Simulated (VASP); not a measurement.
Consider the following.

```
CELL_PARAMETERS angstrom
      5.27794     2.63897     2.63897
      2.63897     5.27794     2.63897
      2.63897     2.63897     5.27794
ATOMIC_POSITIONS crystal
  Mn 0.00000 0.00000 0.00000
  Mn 0.50000 0.50000 0.50000
  S  0.25000 0.25000 0.25000
  S  0.75000 0.75000 0.75000
```
Starting moments (μB, in the order of the record's atoms Mn Mn S S): 5.0 -5.0 0.0 0.0.

All values below come from PBE GGA, VASP's PBE PAW potentials (set 64) (plane waves; VASP). Settings: 300 eV cut-off, 5×5×5 Γ-centred mesh, Fermi-Dirac smearing of 0.010 eV, potentials Mn_pv S.

At this cut-off the stress carries a Pulay error, which pulls relaxed volumes low. Energy and stress use the plane-wave basis of the starting cell.

**Question.** The ions, cell shape and volume are relaxed. Predict the relaxed structure.

**Answer.** 
```
CELL_PARAMETERS angstrom
      5.11318     2.53692     2.53692
      2.53692     5.11318     2.53692
      2.53692     2.53692     5.11318
ATOMIC_POSITIONS crystal
  Mn 0.00000 0.00000 0.00000
  Mn 0.50000 0.50000 0.50000
  S  0.25000 0.25000 0.25000
  S  0.75000 0.75000 0.75000
```
Space group R-3m (166), at a tolerance of 0.03 Å. The cell ends with 0.00 μB, on the sites 4.15 -4.15 0.00 0.00 μB.

**Question.** How do energy and volume change from the first to the last step?

**Answer.** The energy (σ→0) changes by -28.2 meV/atom and the volume by -8.0 %, in 10 ionic steps.

The structure is a typed MnS crystal. This run relaxes it. Symmetry was kept, so distortions that lower it aren't found. The run is one of a series of settings (EDIFFG = -0.01, IBRION = 2, ISIF = 3, NSW = 50 against the base run), some of them coarse on purpose.
